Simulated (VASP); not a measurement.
These are HSE06 screened hybrid, VASP's PBE PAW potentials (set 64) (plane waves; VASP 6.6.1) values and carry that method's errors.

Input for VASP

INCAR:
```
SYSTEM=NaF
PREC=Accurate; ENCUT=400; LREAL=.False.
LASPH=.True.; ISYM=3
EDIFF=1E-6; NELM=100; ALGO=Normal
ISMEAR=0; SIGMA=0.05
GGA=PE; LHFCALC=.True.; AEXX=0.25
HFSCREEN=0.2; PRECFOCK=Fast
ISIF=2
LWAVE=.False.; LCHARG=.False.
```

File KPOINTS:
```
Automatic mesh
0
Gamma
6 6 6
0 0 0
```

File POSCAR:
```
NaF
1.0
  0.0000000000   2.3309270000   2.3309270000
  2.3309270000   0.0000000000   2.3309270000
  2.3309270000   2.3309270000   0.0000000000
Na F
1 1
Direct
  0.0000000000   0.0000000000   0.0000000000
  0.5000000000   0.5000000000   0.5000000000
```

POTCAR, in this order: Na_pv F (PBE.64 set). Program: vasp_std.

The resulting files:

**OUTCAR**
```
 ion  position               nearest neighbor table
   1  0.000  0.000  0.000-   2 2.33   2 2.33   2 2.33   2 2.33   2 2.33   2 2.33
   2  0.500  0.500  0.500-   1 2.33   1 2.33   1 2.33   1 2.33   1 2.33   1 2.33
  LATTYP: Found a face centered cubic cell.
 ALAT       =     4.6618540000
 Subroutine PRICEL returns:
 Original cell was already a primitive cell.
 Subroutine GETGRP returns: Found 48 space group operations
The static configuration has the point symmetry O_h .
The dynamic configuration has the point symmetry O_h .
 Subroutine INISYM returns: Found 48 space group operations
 Subroutine IBZKPT returns following result:
 Found     16 irreducible k-points:

 Following reciprocal coordinates:
            Coordinates               Weight
  0.000000  0.000000  0.000000      1.000000
  0.166667  0.000000  0.000000      8.000000
  0.333333  0.000000  0.000000      8.000000
  0.500000  0.000000  0.000000      4.000000
  0.166667  0.166667  0.000000      6.000000
  0.333333  0.166667  0.000000     24.000000
  0.500000  0.166667  0.000000     24.000000
 -0.333333  0.166667  0.000000     24.000000
 -0.166667  0.166667  0.000000     12.000000
  0.333333  0.333333  0.000000      6.000000
  0.500000  0.333333  0.000000     24.000000
 -0.333333  0.333333  0.000000     12.000000
  0.500000  0.500000  0.000000      3.000000
  0.500000  0.333333  0.166667     24.000000
 -0.333333  0.333333  0.166667     24.000000
 -0.333333  0.500000  0.166667     12.000000
 Subroutine IBZKPT_HF returns following result:
   k-points           NKPTS =     16   k-points in BZ     NKDIM =    216   number of bands    NBANDS=     11
   number of dos      NEDOS =    301   number of ions     NIONS =      2
   total plane-waves  NPLWV =  13824
   dimension x,y,z NGX =    24 NGY =   24 NGZ =   24
   dimension x,y,z NGXF=    48 NGYF=   48 NGZF=   48
   ions per type =               1   1
   PREC   = accura    normal or accurate (medium, high low for compatibility)
   ISTART =      0    job   : 0-new  1-cont  2-samecut
   ICHARG =      2    charge: 1-file 2-atom 10-const
   ISPIN  =      1    spin polarized calculation?
   LNONCOLLINEAR =      F non collinear calculations
   LSORBIT =      F    spin-orbit coupling
   INIWAV =      1    electr: 0-lowe 1-rand  2-diag
   ENCUT  =  400.0 eV  29.40 Ry    5.42 a.u.   5.38  5.38  5.38*2*pi/ulx,y,z
   NELM   =    100;   NELMIN=  2; NELMDL= -5     # of ELM steps
   EDIFF  = 0.1E-05   stopping-criterion for ELM
   LREAL  =      F    real-space projection
   NLSPLINE    = F    spline interpolate recip. space projectors
   LMAXMIX     =    2 max onsite mixed and CHGCAR
   VOSKOWN=      0    Vosko Wilk Nusair interpolation
   EDIFFG = 0.1E-04   stopping-criterion for IOM
   NSW    =      0    number of steps for IOM
   NBLOCK =      1;   KBLOCK =      1    inner block; outer block
   IBRION =     -1    ionic relax: 0-MD 1-quasi-New 2-CG
   NFREE  =      0    steps in history (QN), initial steepest desc. (CG)
   ISIF   =      2    stress and relaxation
   ISYM   =      3    0-nonsym 1-usesym 2-fastsym
   TEIN   =    0.0    initial temperature
   TEBEG  =    0.0;   TEEND  =   0.0 temperature during run
   SMASS  =  -3.00    Nose mass-parameter (am)
   PSTRESS=    0.0 pullay stress
   NELECT =      14.0000    total number of electrons
   EFERMI =   0.00;   METHOD = LEGACY
   ISMEAR =     0;   SIGMA  =   0.05  broadening in eV -4-tet -1-fermi 0-gaus
   IALGO  =     38    algorithm
   LDIAG  =      T    sub-space diagonalisation (order eigenvalues)
   IMIX   =      1    mixing-type and parameters
     AMIX     =   0.40;   BMIX     =  1.00
     AMIX_MAG =   1.60;   BMIX_MAG =  1.00
     AMIN     =   0.10
   GGA     = PE    functional components
   VOSKOWN =     0    Vosko Wilk Nusair interpolation
...
```

**OSZICAR**
```
       N       E                     dE             d eps       ncg     rms          rms(c)
DAV:   1    -0.338556267735E+01   -0.33856E+01   -0.72991E+03   375   0.130E+03
DAV:   2    -0.109554261462E+03   -0.10617E+03   -0.99157E+02   369   0.340E+02
DAV:   3    -0.114581508373E+03   -0.50272E+01   -0.50191E+01   385   0.777E+01
DAV:   4    -0.114625313778E+03   -0.43805E-01   -0.43801E-01   400   0.802E+00
DAV:   5    -0.114776586133E+02    0.10315E+03   -0.70067E-01   388   0.173E+01    0.578E+00
DAV:   6    -0.103002003572E+02    0.11775E+01   -0.37060E+00   397   0.178E+01    0.185E+00
DAV:   7    -0.103875224505E+02   -0.87322E-01   -0.33862E-01   370   0.664E+00    0.174E+00
DAV:   8    -0.103702677492E+02    0.17255E-01   -0.19451E-02   388   0.189E+00    0.902E-01
DAV:   9    -0.103668497185E+02    0.34180E-02   -0.12915E-02   364   0.121E+00    0.408E-01
DAV:  10    -0.103664261067E+02    0.42361E-03   -0.86771E-04   370   0.804E-01    0.239E-01
DAV:  11    -0.103663736221E+02    0.52485E-04   -0.52220E-04   370   0.586E-01    0.154E-01
DAV:  12    -0.103664915453E+02   -0.11792E-03   -0.20962E-04   364   0.317E-01    0.980E-02
DAV:  13    -0.103665818419E+02   -0.90297E-04   -0.88417E-05   364   0.174E-01    0.601E-02
DAV:  14    -0.103666342018E+02   -0.52360E-04   -0.31666E-05   370   0.109E-01    0.364E-02
DAV:  15    -0.103666618340E+02   -0.27632E-04   -0.13447E-05   364   0.727E-02    0.226E-02
DAV:  16    -0.103666758290E+02   -0.13995E-04   -0.60829E-06   364   0.465E-02    0.142E-02
DAV:  17    -0.103666826724E+02   -0.68434E-05   -0.26504E-06   364   0.296E-02    0.907E-03
DAV:  18    -0.103666859298E+02   -0.32574E-05   -0.10872E-06   367   0.186E-02    0.578E-03
DAV:  19    -0.103666874455E+02   -0.15157E-05   -0.50231E-07   367   0.117E-02    0.369E-03
DAV:  20    -0.103666881551E+02   -0.70962E-06   -0.20991E-07   361   0.765E-03
   1 F= -.10366688E+02 E0= -.10366688E+02  d E =-.109189E-18
```

### OUTCAR
```
------------------------ aborting loop because EDIFF is reached ----------------------------------------
  FORCE on cell =-STRESS in cart. coord.  units (eV):
  Direction    XX          YY          ZZ          XY          YZ          ZX
  --------------------------------------------------------------------------------------
  Total       -1.1655937     -1.1655937     -1.1655937     -0.0000000     -0.0000000      0.0000000
  in kB      -73.7295800    -73.7295800    -73.7295800     -0.0000000     -0.0000000      0.0000000
  external PRESSURE =     -73.7295800 kB  Pullay stress =       0.0000000 kB
  volume of cell :       25.33
      direct lattice vectors                 reciprocal lattice vectors
     0.000000000  2.330927000  2.330927000    -0.214506932  0.214506932  0.214506932
     2.330927000  0.000000000  2.330927000     0.214506932 -0.214506932  0.214506932
     2.330927000  2.330927000  0.000000000     0.214506932  0.214506932 -0.214506932
  FREE ENERGIE OF THE ION-ELECTRON SYSTEM (eV)
  ---------------------------------------------------
  free  energy   TOTEN  =       -10.3666881551 eV

  energy  without entropy=      -10.3666881551  energy(sigma->0) =      -10.36668816

  exchange ACFDT corr.  =         0.00000000  see jH, gK, PRB 81, 115126
```
(Selected blocks of OUTCAR.)

At this cut-off the stress carries a Pulay error, which pulls relaxed volumes low.

The structure comes from a computed database's NaF entry; how it stands against other phases isn't given here. The cell was not relaxed at this level. The run is one of a series of settings (KPOINTS 6×6×6 Γ-centred mesh against the base run), some of them coarse on purpose.
